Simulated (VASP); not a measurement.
Method: PBE GGA with spin-orbit coupling, VASP's PBE PAW potentials (set 64) (plane waves; VASP).

A VASP calculation is set up with these files.

### INCAR
```
SYSTEM  =  Tm
PREC  =  Accurate; ENCUT  =  300; LREAL  =  .False.
LASPH  =  .True.
EDIFF  =  1E-6; NELM  =  100; ALGO  =  Normal
LMAXMIX  =  6
ISMEAR  =  -1; SIGMA  =  0.136
GGA  =  PE; GGA_COMPAT  =  .False.
MAGMOM  =  0.0 0.0 2.0 0.0 0.0 2.0
LSORBIT  =  .True.; LNONCOLLINEAR  =  .True.
ISIF  =  2
LWAVE  =  .False.; LCHARG  =  .False.; LORBIT  =  11
```

**KPOINTS**
```
K-points
0
Gamma
7 7 4
0 0 0
```

POSCAR:
```
Tm
3.5555760
  0.5000000000  -0.8660253641   0.0000000000
  0.5000000000   0.8660253641   0.0000000000
  0.0000000000   0.0000000000   1.5677966102
Tm
2
Cart
  0.5000000000   0.2886756987   0.3919491525
  0.5000000000  -0.2886756987   1.1758474576
```

POTCAR, in this order: Tm (PBE.64 set). Program: vasp_ncl.

The run wrote:

OSZICAR:
```
       N       E                     dE             d eps       ncg     rms          rms(c)
DAV:   1     0.435416074440E+03    0.43542E+03   -0.10062E+04  4096   0.360E+03
DAV:   2     0.111146110085E+03   -0.32427E+03   -0.29648E+03  3870   0.739E+02
DAV:   3     0.123621806115E+02   -0.98784E+02   -0.95500E+02  3448   0.232E+02
DAV:   4    -0.767762100156E+01   -0.20040E+02   -0.19588E+02  5136   0.951E+01
DAV:   5    -0.104747626003E+02   -0.27971E+01   -0.27606E+01  5770   0.374E+01    0.682E+01
DAV:   6    -0.155737823507E+02   -0.50990E+01   -0.11853E+01  4176   0.792E+01    0.457E+01
DAV:   7    -0.394342300619E+02   -0.23860E+02   -0.17505E+02  3718   0.127E+02    0.113E+02
DAV:   8    -0.300617045239E+02    0.93725E+01   -0.10144E+01  5352   0.364E+01    0.952E+01
DAV:   9    -0.990850045156E+01    0.20153E+02   -0.31755E+01  3436   0.120E+02    0.550E+01
DAV:  10    -0.108980947073E+02   -0.98959E+00   -0.75195E+00  5298   0.570E+01    0.552E+01
DAV:  11    -0.119147970925E+02   -0.10167E+01   -0.47893E+00  5200   0.249E+01    0.213E+01
DAV:  12    -0.112004164568E+02    0.71438E+00   -0.11102E+00  5288   0.130E+01    0.164E+01
DAV:  13    -0.110808898839E+02    0.11953E+00   -0.43508E-01  5180   0.508E+00    0.213E+01
DAV:  14    -0.111739433063E+02   -0.93053E-01   -0.45635E-02  4834   0.425E+00    0.244E+01
DAV:  15    -0.112721297614E+02   -0.98186E-01   -0.21283E-02  5194   0.454E+00    0.381E+01
DAV:  16    -0.112259923578E+02    0.46137E-01   -0.13027E-02  4630   0.692E+00    0.295E+01
DAV:  17    -0.111648953766E+02    0.61097E-01   -0.30458E-02  4316   0.162E+01    0.180E+01
DAV:  18    -0.112331678523E+02   -0.68272E-01   -0.17197E-02  4428   0.289E+00    0.202E+01
DAV:  19    -0.110941468055E+02    0.13902E+00   -0.32782E-02  4770   0.377E+00    0.159E+01
DAV:  20    -0.109559339232E+02    0.13821E+00   -0.53266E-02  4420   0.321E+00    0.122E+01
DAV:  21    -0.106925233976E+02    0.26341E+00   -0.91030E-01  3976   0.136E+01    0.179E+01
DAV:  22    -0.106939904765E+02   -0.14671E-02   -0.51712E-02  5006   0.353E+00    0.125E+01
DAV:  23    -0.107034340112E+02   -0.94435E-02   -0.30020E-02  4692   0.615E+00    0.885E+00
DAV:  24    -0.107048075880E+02   -0.13736E-02   -0.76947E-03  5316   0.345E+00    0.252E+00
DAV:  25    -0.107045498586E+02    0.25773E-03   -0.70095E-03  5382   0.151E+00    0.682E-01
DAV:  26    -0.107051239965E+02   -0.57414E-03   -0.46932E-03  4914   0.562E-01    0.820E-01
DAV:  27    -0.107052264312E+02   -0.10243E-03   -0.29496E-04  5528   0.583E-01    0.704E-01
DAV:  28    -0.107053858798E+02   -0.15945E-03   -0.58296E-04  5340   0.830E-01    0.591E-01
DAV:  29    -0.107055548583E+02   -0.16898E-03   -0.93570E-04  4802   0.893E-01    0.662E-01
DAV:  30    -0.107056273661E+02   -0.72508E-04   -0.49053E-04  5270   0.339E-01    0.430E-01
DAV:  31    -0.107056792914E+02   -0.51925E-04   -0.16294E-04  5740   0.154E-01    0.466E-01
DAV:  32    -0.107056846657E+02   -0.53743E-05   -0.10471E-04  5674   0.162E-01    0.367E-01
DAV:  33    -0.107057460033E+02   -0.61338E-04   -0.13418E-04  5534   0.240E-01    0.269E-01
DAV:  34    -0.107057723044E+02   -0.26301E-04   -0.50075E-05  4666   0.924E-02    0.247E-01
DAV:  35    -0.107058263563E+02   -0.54052E-04   -0.15442E-04  5302   0.224E-01    0.192E-01
DAV:  36    -0.107058890520E+02   -0.62696E-04   -0.30838E-04  4226   0.311E-01    0.176E-01
DAV:  37    -0.107059279536E+02   -0.38902E-04   -0.13494E-04  4666   0.245E-01    0.105E-01
DAV:  38    -0.107059557706E+02   -0.27817E-04   -0.19064E-04  4334   0.248E-01    0.762E-02
DAV:  39    -0.107059694336E+02   -0.13663E-04   -0.24753E-04  4206   0.261E-01    0.470E-02
DAV:  40    -0.107059838277E+02   -0.14394E-04   -0.61084E-05  5014   0.792E-02    0.413E-02
DAV:  41    -0.107059867714E+02   -0.29437E-05   -0.21975E-05  4124   0.289E-02    0.372E-02
DAV:  42    -0.107059878333E+02   -0.10619E-05   -0.16366E-06  1724   0.245E-02    0.414E-02
DAV:  43    -0.110521265903E+02   -0.34614E+00   -0.11719E-05  1686   0.177E-02    0.183E+00
DAV:  44    -0.107059895699E+02    0.34614E+00   -0.12082E+00  2040   0.138E-01    0.443E-02
DAV:  45    -0.107059888398E+02    0.73016E-06   -0.14577E-07  1662   0.627E-03
   1 F= -.10705989E+02 E0= -.10294445E+02  d E =-.823087E+00  mag=     0.0000     0.0000    -2.0184
```

### OUTCAR
```
------------------------ aborting loop because EDIFF is reached ----------------------------------------
  FORCE on cell =-STRESS in cart. coord.  units (eV):
  Direction    XX          YY          ZZ          XY          YZ          ZX
  --------------------------------------------------------------------------------------
  Total       -0.4106481     -0.4106481      0.3158044     -0.0000031      0.0000000      0.0000000
  in kB      -10.7802834    -10.7802824      8.2904573     -0.0000808      0.0000000      0.0000000
  external PRESSURE =      -4.4233695 kB  Pullay stress =       0.0000000 kB
  volume of cell :       61.03
      direct lattice vectors                 reciprocal lattice vectors
     1.777788000 -3.079219000  0.000000000     0.281248383 -0.162378837  0.000000000
     1.777788000  3.079219000  0.000000000     0.281248383  0.162378837  0.000000000
     0.000000000  0.000000000  5.574420000     0.000000000  0.000000000  0.179390860
 POSITION                                       TOTAL-FORCE (eV/Angst)
 -----------------------------------------------------------------------------------
      1.77779      1.02641      1.39360         0.000000      0.000000     -0.000000
      1.77779     -1.02641      4.18081        -0.000000      0.000000      0.000000
 -----------------------------------------------------------------------------------
    total drift:                               -0.000000     -0.000000     -0.000000
  FREE ENERGIE OF THE ION-ELECTRON SYSTEM (eV)
  ---------------------------------------------------
  free  energy   TOTEN  =       -10.7059888398 eV

  energy  without entropy=       -9.8829020587  energy(sigma->0) =      -10.29444545

 total charge

# of ion       s       p       d       f       tot
--------------------------------------------------
    1        2.217   6.032   0.415  12.459  21.123
    2        2.217   6.032   0.415  12.459  21.123
--------------------------------------------------
tot          4.434  12.063   0.830  24.918  42.246

 magnetization (x)

# of ion       s       p       d       f       tot
--------------------------------------------------
    1        0.000   0.000   0.000   0.000   0.000
    2        0.000   0.000   0.000   0.000   0.000
--------------------------------------------------
tot          0.000   0.000   0.000   0.000   0.000

 magnetization (y)

# of ion       s       p       d       f       tot
--------------------------------------------------
    1        0.000  -0.000   0.000  -0.000  -0.000
    2        0.000   0.000   0.000   0.000   0.000
--------------------------------------------------
tot          0.000  -0.000   0.000  -0.000  -0.000

 magnetization (z)

# of ion       s       p       d       f       tot
--------------------------------------------------
    1       -0.002   0.018   0.015  -1.076  -1.045
    2       -0.002   0.018   0.015  -1.076  -1.045
--------------------------------------------------
tot         -0.005   0.036   0.030  -2.151  -2.089

 Ion:    1  E_soc:     -2.1578875

 Ion:    2  E_soc:     -2.1578875
```
(Selected blocks of OUTCAR.)

### OUTCAR
```
 val. band max:        2.2368924575   @ k =   0.2857   0.2857   0.2500

 cond. band min:       2.2449839046   @ k =   0.2857   0.2857   0.0000


 Fermi energy:         2.2395001011

 k-point     1 :       0.0000    0.0000    0.0000
  band No.  band energies     occupation
      1     -48.3317      1.00000
      2     -48.2834      1.00000
      3     -47.8780      1.00000
      4     -47.8276      1.00000
      5     -25.1478      1.00000
      6     -24.9894      1.00000
      7     -24.9554      1.00000
      8     -24.7741      1.00000
      9     -19.9688      1.00000
     10     -19.8933      1.00000
     11     -19.6821      1.00000
     12     -19.5631      1.00000
     13     -19.4061      1.00000
     14     -19.3684      1.00000
     15     -19.2859      1.00000
     16     -19.2453      1.00000
     17      -3.1100      1.00000
     18      -3.0710      1.00000
     19       0.1114      1.00000
     20       0.1310      1.00000
     21       0.2420      1.00000
     22       0.2599      1.00000
     23       0.3120      1.00000
     24       0.4009      1.00000
     25       0.4021      1.00000
     26       0.4585      1.00000
     27       0.5222      1.00000
     28       0.5561      1.00000
     29       0.7124      0.99999
     30       0.7210      0.99999
     31       0.7260      0.99999
     32       0.7387      0.99998
     33       1.3029      0.99898
     34       1.3223      0.99882
     35       1.5500      0.99375
     36       1.5510      0.99371
     37       1.7862      0.96555
     38       1.8263      0.95428
     39       1.8314      0.95261
     40       1.8396      0.94981
     41       1.9833      0.86806
     42       2.0392      0.81347
     43       2.0528      0.79788
     44       2.0806      0.76288
     45       2.1454      0.66635
     46       2.1697      0.62561
     47       2.1807      0.60637
     48       2.1899      0.59024
     49       3.4862      0.00010
     50       3.5141      0.00009
     51       4.7980      0.00000
...
```

At this cut-off the stress carries a Pulay error, which pulls relaxed volumes low.

The structure is hcp Tm, run ferromagnetic with the 4f electrons in the valence and no Hubbard U. Plain PBE puts partly filled 4f bands at the Fermi level here, whereas the 4f shell of real Tm is localised and lies away from it, so the moment, bands and energy don't describe the real metal's 4f state. The cell was not relaxed at this level. The run is one of a series of settings (GGA_COMPAT = .FALSE., ISPIN removed, LNONCOLLINEAR = .TRUE., LSORBIT = .TRUE., MAGMOM = 0.0 0.0 2.0 0.0 0.0 2.0, program vasp_ncl against the base run), some of them coarse on purpose.
